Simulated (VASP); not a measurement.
Level of theory: PBEsol GGA, VASP's PBE PAW potentials (set 64) (plane waves; VASP).

VASP input:

**KPOINTS**
```
Automatic mesh
0
Gamma
8 8 7
0 0 0
```

### INCAR
```
SYSTEM  =  TbFeO3
PREC  =  Accurate; ENCUT  =  520; LREAL  =  .FALSE.
LASPH  =  .TRUE.
EDIFF  =  1E-6; NELM  =  100; ALGO  =  Normal
LMAXMIX  =  6
ISMEAR  =  1; SIGMA  =  0.1
GGA  =  PS
MAGMOM  =  4.0 0 3*0.0
ISPIN  =  2
IBRION  =  2; NSW  =  60; ISIF  =  3
EDIFFG  =  -0.02
LWAVE  =  .FALSE.; LCHARG  =  .FALSE.; LORBIT  =  10
```

### POSCAR
```
TbFeO3
1
    3.7251347978     0.0000000000     0.0000000000
    0.0000000000     3.7251347978    -0.0000000000
    0.0000000000     0.0000000000     3.7888042952
Fe Tb O
1 1 3
Direct
  0.5000000000   0.5000000000   0.4187180462
  1.0000000000   0.0000000000   0.9884857647
  0.5000000000   0.5000000000   0.9137810870
  0.5000000000   1.0000000000   0.3925075510
  0.0000000000   0.5000000000   0.3925075510
```

POTCAR, in this order: Fe Tb_3 O (PBE.64 set). Program: vasp_std.

The 4f electrons are frozen in the core of the lanthanide potential, so 4f levels and their magnetism are missing. The moments were started parallel, and other spin orders were not tried in this run.

Q: What does the run give for the energy per atom (σ→0), cell moment, volume per atom, band gap (on the k-mesh)?

A: 
* **energy per atom (σ→0)**: -794.3 kJ/mol-atom
* **cell moment**: 2.71 μB
* **band gap (on the k-mesh)**: none (metal, semimetal or under 0.01 eV)
* **volume per atom**: 10.62 Å³/atom

File OSZICAR:
```
...
   8 F= -.41160301E+02 E0= -.41160771E+02  d E =-.594971E-04  mag=     2.7099
       N       E                     dE             d eps       ncg     rms          rms(c)
DAV:   1    -0.411601003397E+02    0.20104E-03   -0.69053E-02  5520   0.202E+00    0.168E-01
DAV:   2    -0.411603824414E+02   -0.28210E-03   -0.30948E-03  6963   0.434E-01    0.884E-02
DAV:   3    -0.411603737774E+02    0.86640E-05   -0.84646E-05  7631   0.119E-01    0.517E-02
DAV:   4    -0.411603733860E+02    0.39142E-06   -0.15302E-05  8679   0.630E-02    0.223E-02
DAV:   5    -0.411603731778E+02    0.20818E-06   -0.29907E-06  5244   0.228E-02
   9 F= -.41160373E+02 E0= -.41160847E+02  d E =-.131407E-03  mag=     2.7099
```

The structure was generated: TbFeO3 was put into the tetragonal-perovskite type (P4mm), which need not be its known phase. This run relaxes it. Symmetry was kept, so distortions that lower it aren't found. The start is the result of an earlier pass. Iron ends with a moment of about 2.4 μB, well below that of high-spin Fe³⁺ (five unpaired electrons). Real TbFeO3 is an antiferromagnetic insulator with high-spin iron, so the metal, moment and volume found here belong to another spin state, run ferromagnetically and without a Hubbard U.
